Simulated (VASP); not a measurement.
A run of VASP 6.6.1 is set up as follows.

INCAR

```
PREC = Accurate ; ENCUT = 520
EDIFF = 1E-7 ; ISMEAR = 1
SIGMA = 0.2 ; LREAL = False
LASPH = True ; NELM = 80
ALGO = Normal ; ISIF = 2
LWAVE = False ; LCHARG = False
GGA = PS ; IBRION = 2
NSW = 40 ; EDIFFG = -0.01
```

File KPOINTS:

```
regular mesh
0
Gamma
  7 7 7
```

Contents of POSCAR:

```
Zr3Al
1.0
   -2.9239789700      2.9239789700      2.9239789700
    2.9239789700     -2.9239789700      2.9239789700
    2.9239789700      2.9239789700     -2.9239789700
Zr Al
3 1
Direct
    0.0000000000      0.5000000000      0.5000000000
    0.5000000000      0.0000000000      0.5000000000
    0.5000000000      0.5000000000      0.0000000000
    0.0000000000      0.0000000000      0.0000000000
```

Potentials or basis: VASP PAW PBE potentials, release 64 (Zr_sv, Al).

Launch:

```bash
$ cat potpaw_PBE.64/Zr_sv/POTCAR potpaw_PBE.64/Al/POTCAR > POTCAR
$ mpirun -np 1 vasp_std > vasp.out
```

(1) Predict the band gap on the k mesh.

Results:

(1) none (metal or under the smearing width).

Caveat: the relaxation stopped at its first step, so nothing moved.

The PBEsol relaxation behind this (4 atoms in its input) took 44 s (wall time) on one MPI rank of Intel Xeon Platinum 8559C (Emerald Rapids). The host was shared, so the time is rough.
